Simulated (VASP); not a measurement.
```xyz
5
Lattice="4.3774 0.0000 0.0000 -2.1887 3.7909 0.0000 0.0000 0.0000 4.7211" Properties=species:S:1:pos:R:3 pbc="T T T"
Sr     0.0000     0.0000     0.0000
Ga     0.0000     2.5273     2.1869
Ga     2.1887     1.2636     2.5342
H      0.0000     2.5273     0.5091
H      2.1887     1.2636     4.2120
```

The base run (VASP): PBE GGA, plane waves, VASP's PBE PAW potentials (set 64). Run with 400 eV cut-off, 7×7×6 Γ-centred mesh, first-order Methfessel-Paxton smearing of 0.10 eV, potentials Sr_sv Ga_d H.

One setting is varied; ΔE counts from the base run. The base run took about 50 core-seconds. The timings are rough (shared machines, no repeats); factors under 2 mean little.

The base run's pressure lies -0.37 GPa from that at 650 eV (Pulay error).

| setting | cost over the base run | electronic steps | ΔE (meV/atom) | pressure (GPa) |
|---|---|---|---|---|
| KPOINTS 4×4×3 Monkhorst-Pack mesh | about 1/2 | 12 | -5.6 | 1.17 |
| base run | reference | 13 | 0.0 | 0.99 |
| KPOINTS 6×6×5 Monkhorst-Pack mesh | within a factor of 2 | 12 | -2.4 | 1.07 |
| KPOINTS 7×7×6 Monkhorst-Pack mesh | within a factor of 2 | 12 | 0.0 | 0.96 |
| KPOINTS 9×9×8 Monkhorst-Pack mesh | within a factor of 2 | 12 | -1.0 | 1.01 |

Left out are runs that failed, have no time on record or changed the cell.

The structure comes from a computed database's Ga2SrH2 entry (P-3m1); how it stands against other phases isn't given here. The cell was not relaxed at this level.
